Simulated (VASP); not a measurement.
# Si (Pmna) in VASP: single point with PBE

Aim: the single point of Si with PBE.

Program: VASP 6.6.1. These are calculated values, not measurements. Logs are shortened: lines on timing, memory, paths and dates and some standing lists are left out, and cuts for length are marked.

## 1. The cell of the first run

It takes space group Pmna (No. 53, orthorhombic). The conventional cell has a = 7.104 Å, b = 5.318 Å, c = 3.462 Å, α = 90.00°, β = 90.00°, γ = 90.00°. Within 2.8 Å of Si (site symmetry m) lie 3 Si at 2.13 to 2.15 Å. Si (site symmetry 2) has 4 Si at 2.13 Å within 2.8 Å.

## 2. Single point, PBE

INCAR reads:

```
SYSTEM = Si
PREC = Accurate
ENCUT = 500
EDIFF = 1E-6
ISMEAR = 0
SIGMA = 0.1
LREAL = .False.
LASPH = .True.
NELM = 120
ALGO = Normal
ISIF = 2
LWAVE = .False.
LCHARG = .False.
GGA = PE
NBANDS = 26
GGA_COMPAT = .False.
```

KPOINTS reads:

```
Automatic mesh
0
Gamma
  4 4 6
  0 0 0
```

POSCAR reads:

```
Si
1.0
    7.1039170600      0.0000000000      0.0000000000
    0.0000000000      5.3181376500      0.0000000000
    0.0000000000      0.0000000000      3.4619663000
Si
8
Direct
    0.0000000000      0.1697209300      0.1690973500
    0.5000000000      0.8302790700      0.6690973500
    0.5000000000      0.1697209300      0.3309026500
    0.0000000000      0.8302790700      0.8309026500
    0.2500000000      0.3832403400      0.2500000000
    0.2500000000      0.6167596600      0.7500000000
    0.7500000000      0.6167596600      0.7500000000
    0.7500000000      0.3832403400      0.2500000000
```

Potentials or basis: VASP PAW PBE potentials, release 64 (Si).

Launch:

```sh
cat potpaw_PBE.64/Si/POTCAR > POTCAR
mpirun -np 1 vasp_std > vasp.out
```

OUTCAR:

```text
SYSTEM = Si
   PREC = Accurate
   ENCUT = 500
   EDIFF = 1E-6
   ISMEAR = 0
   LREAL = .False.
   LASPH = .True.
   NELM = 120
   ISIF = 2
   GGA = PE

 ion  position               nearest neighbor table
   1  0.000  0.170  0.169-   5 2.13   8 2.13   4 2.15   4 2.92
   2  0.500  0.830  0.669-   6 2.13   7 2.13   3 2.15   3 2.92
   3  0.500  0.170  0.331-   5 2.13   8 2.13   2 2.15   2 2.92
   4  0.000  0.830  0.831-   6 2.13   7 2.13   1 2.15   1 2.92
   5  0.250  0.383  0.250-   1 2.13   3 2.13   6 2.13   6 2.13
   6  0.250  0.617  0.750-   2 2.13   4 2.13   5 2.13   5 2.13
   7  0.750  0.617  0.750-   2 2.13   4 2.13   8 2.13   8 2.13
   8  0.750  0.383  0.250-   1 2.13   3 2.13   7 2.13   7 2.13

  LATTYP: Found a simple orthorhombic cell.
 ALAT       =     3.4619663000
 B/A-ratio  =     1.5361610106
 C/A-ratio  =     2.0519890849

  Lattice vectors:

 A1 = (   0.0000000000,   0.0000000000,  -3.4619663000)
 A2 = (   0.0000000000,   5.3181376500,   0.0000000000)
 A3 = (   7.1039170600,   0.0000000000,   0.0000000000)

Analysis of symmetry for initial positions (statically):
=====================================================================
 Subroutine PRICEL returns:
 Original cell was already a primitive cell.

 Routine SETGRP: Setting up the symmetry group for a
 simple orthorhombic supercell.

 Subroutine GETGRP returns: Found  8 space group operations
 (whereof  4 operations were pure point group operations)
 out of a pool of  8 trial point group operations.

The static configuration has the point symmetry C_2h.
 The point group associated with its full space group is D_2h.

Analysis of symmetry for dynamics (positions and initial velocities):
=====================================================================
 Subroutine PRICEL returns:
 Original cell was already a primitive cell.

 Routine SETGRP: Setting up the symmetry group for a
 simple orthorhombic supercell.

 Subroutine GETGRP returns: Found  8 space group operations
 (whereof  4 operations were pure point group operations)
 out of a pool of  8 trial point group operations.

The dynamic configuration has the point symmetry C_2h.
 The point group associated with its full space group is D_2h.

 Subroutine INISYM returns: Found  8 space group operations
 (whereof  4 operations are pure point group operations),
 and found     1 'primitive' translations

----------------------------------------------------------------------------------------

                                     Primitive cell

  volume of cell :     130.7917

  direct lattice vectors                    reciprocal lattice vectors
     7.103917060  0.000000000  0.000000000     0.140767409  0.000000000  0.000000000
     0.000000000  5.318137650  0.000000000     0.000000000  0.188035750  0.000000000
     0.000000000  0.000000000  3.461966300     0.000000000  0.000000000  0.288853187

  length of vectors
     7.103917060  5.318137650  3.461966300     0.140767409  0.188035750  0.288853187

  position of ions in fractional coordinates (direct lattice)
     0.000000000  0.169720930  0.169097350
     0.500000000  0.830279070  0.669097350
     0.500000000  0.169720930  0.330902650
     0.000000000  0.830279070  0.830902650
     0.250000000  0.383240340  0.250000000
     0.250000000  0.616759660  0.750000000
     0.750000000  0.616759660  0.750000000
     0.750000000  0.383240340  0.250000000

  ion indices of the primitive-cell ions
   primitive index   ion index
                 1           1
                 2           2
                 3           3
                 4           4
                 5           5
                 6           6
                 7           7
                 8           8

----------------------------------------------------------------------------------------

 KPOINTS: Automatic mesh

Automatic generation of k-mesh.
 Grid dimensions read from file:
 generate k-points for:    4    4    6

 Generating k-lattice:

  Cartesian coordinates                     Fractional coordinates (reciprocal lattice)
     0.035191852  0.000000000  0.000000000     0.250000000  0.000000000  0.000000000
     0.000000000  0.047008937  0.000000000     0.000000000  0.250000000  0.000000000
     0.000000000  0.000000000  0.048142198     0.000000000  0.000000000  0.166666667

  Length of vectors
     0.035191852  0.047008937  0.048142198

  Shift w.r.t. Gamma in fractional coordinates (k-lattice)
     0.000000000  0.000000000  0.000000000

 Subroutine IBZKPT returns following result:
 ===========================================

 Found     36 irreducible k-points:

 Following reciprocal coordinates:
            Coordinates               Weight
  0.000000  0.000000  0.000000      1.000000
  0.250000  0.000000  0.000000      2.000000
  0.500000  0.000000  0.000000      1.000000
  0.000000  0.250000  0.000000      2.000000
  0.250000  0.250000  0.000000      4.000000
  0.500000  0.250000  0.000000      2.000000
[... 16 lines left out ...]
  0.250000  0.250000  0.333333      8.000000
  0.500000  0.250000  0.333333      4.000000
 [... further k-points ...]
   k-points           NKPTS =     36   k-points in BZ     NKDIM =     36   number of bands    NBANDS=     26
   number of dos      NEDOS =    301   number of ions     NIONS =      8
   total plane-waves  NPLWV =  60480
   dimension x,y,z NGX =    54 NGY =   40 NGZ =   28
   dimension x,y,z NGXF=   108 NGYF=   80 NGZF=   56
   ions per type =               8
   NGX,Y,Z   is equivalent  to a cutoff of  12.64, 12.50, 13.45 a.u.
   NGXF,Y,Z  is equivalent  to a cutoff of  25.27, 25.01, 26.89 a.u.
 SYSTEM =  Si
   PREC   = accura    normal or accurate (medium, high low for compatibility)
   ISTART =      0    job   : 0-new  1-cont  2-samecut
   ICHARG =      2    charge: 1-file 2-atom 10-const
   ISPIN  =      1    spin polarized calculation?
   LNONCOLLINEAR =      F non collinear calculations
   LSORBIT =      F    spin-orbit coupling
   LASPH  =      T    aspherical Exc in radial PAW
   ENCUT  =  500.0 eV  36.75 Ry    6.06 a.u.  12.95  9.70  6.31*2*pi/ulx,y,z
   NELM   =    120;   NELMIN=  2; NELMDL= -5     # of ELM steps
   EDIFF  = 0.1E-05   stopping-criterion for ELM
   LREAL  =      F    real-space projection
   EDIFFG = 0.1E-04   stopping-criterion for IOM
   NSW    =      0    number of steps for IOM
   IBRION =     -1    ionic relax: 0-MD 1-quasi-New 2-CG
   NFREE  =      0    steps in history (QN), initial steepest desc. (CG)
   ISIF   =      2    stress and relaxation
   ISYM   =      2    0-nonsym 1-usesym 2-fastsym
   POTIM  = 0.5000    time-step for ionic-motion
   TEBEG  =    0.0;   TEEND  =   0.0 temperature during run
   PSTRESS=    0.0 pullay stress
   NELECT =      32.0000    total number of electrons
   NUPDOWN=      -1.0000    fix difference up-down
   EMIN   =  10.00;   EMAX   =-10.00  energy-range for DOS
   EFERMI =   0.00;   METHOD = LEGACY
   ISMEAR =     0;   SIGMA  =   0.10  broadening in eV -4-tet -1-fermi 0-gaus
   EFERMI_NEDOS =   21; number of points for ismear=-14 and -15
   IALGO  =     38    algorithm
   IMIX   =      4    mixing-type and parameters
     AMIX     =   0.40;   BMIX     =  1.00
     AMIX_MAG =   1.60;   BMIX_MAG =  1.00
  volume/ion in A,a.u.               =      16.35       110.33
  Fermi-wavevector in a.u.,A,eV,Ry     =   1.023917  1.934922 14.264428  1.048406
  Thomas-Fermi vector in A             =   2.157676
   LORBIT       =      0    0 simple, 1 ext, 2 COOP (PROOUT), +10 PAW based schemes
   GGA     = PE    functional components
   LHFCALC =     F    Hartree Fock is set to
   AEXX    =    0.0000 exact exchange contribution
   IVDW    =     0    specifies the selected vdW correction
   LEPSILON=     F    determine dielectric tensor
   LRPA    =     F    only Hartree local field effects (RPA)
 non-spin polarized calculation
 Gauss-broadening in eV      SIGMA  =   0.10
  energy-cutoff  :      500.00
  volume of cell :      130.79
 maximum number of plane-waves:      3345
 NGX is ok and might be reduce to    54
   NGX = 25   NGY = 19   NGZ = 13

 number of electron      31.9999999 magnetization

 Free energy of the ion-electron system (eV)
  ---------------------------------------------------
  ext. energy  EPLUGINS =         0.00000000
  ---------------------------------------------------
  free energy    TOTEN  =       -37.24938056 eV

  energy without entropy =      -37.23429337  energy(sigma->0) =      -37.24183697

 E-fermi :   8.3902     XC(G=0): -10.2529

 val. band max:        8.3856610727   @ k =   0.2500   0.5000   0.0000
 cond. band min:       8.4283250426   @ k =   0.2500   0.2500   0.5000
 fundamental gap:      0.0426639699
 Fermi energy:         8.3902203361

 k-point     1 :       0.0000    0.0000    0.0000
  band No.  band energies     occupation
      1      -5.6535      2.00000
      2      -3.4293      2.00000
      3      -2.7196      2.00000
      4      -1.2216      2.00000
      5      -0.4629      2.00000
      6       1.3881      2.00000
[... 18 lines left out ...]
     25      13.1067      0.00000
     26      13.2245      0.00000

 k-point     2 :       0.2500    0.0000    0.0000
  band No.  band energies     occupation
      1      -5.4881      2.00000
      2      -4.2113      2.00000
      3      -1.7823      2.00000
      4      -1.0516      2.00000
      5      -0.4770      2.00000
      6       0.2932      2.00000
[... 18 lines left out ...]
     25      12.4480      0.00000
     26      13.6050      0.00000

 k-point     3 :       0.5000    0.0000    0.0000
  band No.  band energies     occupation
      1      -4.9980      2.00000
      2      -4.9980      2.00000
      3      -0.7937      2.00000
      4      -0.7937      2.00000
      5      -0.5440      2.00000
      6      -0.5440      2.00000
[... 572 lines left out ...]
 k-point    23 :       0.2500    0.2500    0.3333
  band No.  band energies     occupation
      1      -4.0860      2.00000
      2      -2.8631      2.00000
      3      -2.0393      2.00000
      4      -1.0200      2.00000
      5      -0.0948      2.00000
      6       1.0158      2.00000
[... 18 lines left out ...]
     25      12.7545      0.00000
     26      13.1298      0.00000

 k-point    24 :       0.5000    0.2500    0.3333
  band No.  band energies     occupation
      1      -3.6419      2.00000
      2      -3.5782      2.00000
      3      -1.7516      2.00000
      4      -1.3637      2.00000
      5       0.1650      2.00000
      6       1.3221      2.00000
[... 18 lines left out ...]
     25      13.1550      0.00000
     26      13.6220      0.00000

 [... further k-points ...]

------------------------ aborting loop because EDIFF is reached ----------------------------------------

  FORCE on cell =-STRESS in cart. coord.  units (eV):
  Direction    XX          YY          ZZ          XY          YZ          ZX
  --------------------------------------------------------------------------------------
  -------------------------------------------------------------------------------------
  Total       38.8646526     29.7966893     20.8911415      0.0000000      0.0000000      0.0000000
  in kB      476.0856376    365.0045704    255.9130666      0.0000000      0.0000000      0.0000000
  external PRESSURE =     365.6677582 kB  Pullay stress =       0.0000000 kB

 VOLUME and BASIS-vectors are now :
 -----------------------------------------------------------------------------
  energy-cutoff  :      500.00
  volume of cell :      130.79
      direct lattice vectors                 reciprocal lattice vectors
     7.103917060  0.000000000  0.000000000     0.140767409  0.000000000  0.000000000
     0.000000000  5.318137650  0.000000000     0.000000000  0.188035750  0.000000000
     0.000000000  0.000000000  3.461966300     0.000000000  0.000000000  0.288853187

 POSITION                                       TOTAL-FORCE (eV/Angst)
 -----------------------------------------------------------------------------------
      0.00000      0.90260      0.58541         0.000000     -2.203077      1.244246
      3.55196      4.41554      2.31639         0.000000      2.203077      1.244246
      3.55196      0.90260      1.14557         0.000000     -2.203077     -1.244246
      0.00000      4.41554      2.87656         0.000000      2.203077     -1.244246
      1.77598      2.03812      0.86549         0.000000     -0.585205      0.000000
      1.77598      3.28001      2.59647         0.000000      0.585205      0.000000
      5.32794      3.28001      2.59647        -0.000000      0.585205      0.000000
      5.32794      2.03812      0.86549        -0.000000     -0.585205      0.000000
 -----------------------------------------------------------------------------------
    total drift:                                0.000000     -0.000000     -0.000000

  FREE ENERGIE OF THE ION-ELECTRON SYSTEM (eV)
  ---------------------------------------------------
  free  energy   TOTEN  =       -37.2493805586 eV

  energy  without entropy=      -37.2342933741  energy(sigma->0) =      -37.24183697
```

Run time: 85 s. Hardware: 1 thread of Intel Xeon Platinum 8488C (Sapphire Rapids), shared host; peak memory 0.25 GiB.

Results:

```yaml
Free_energy: -37.2494 eV
Pressure: 36.6 GPa
Largest_force: 2.530 eV/Å
Band_gap_on_the_k_mesh: zero (band 16 reaches 9.06 eV, above the bottom of band 17 at 7.28 eV)
```

Forces in eV/Å, atoms in the order of the input:
```
Si   0.000 -2.203  1.244
Si   0.000  2.203  1.244
Si   0.000 -2.203 -1.244
Si   0.000  2.203 -1.244
Si   0.000 -0.585  0.000
Si   0.000  0.585  0.000
Si   0.000  0.585  0.000
Si   0.000 -0.585  0.000
```

Stress tensor (GPa, compression positive):
```
47.61  0.00  0.00
 0.00 36.50  0.00
 0.00  0.00 25.59
```

Caveat: forces of over 1 eV/Å act on the atoms, so gaps and moduli don't describe the material at rest.
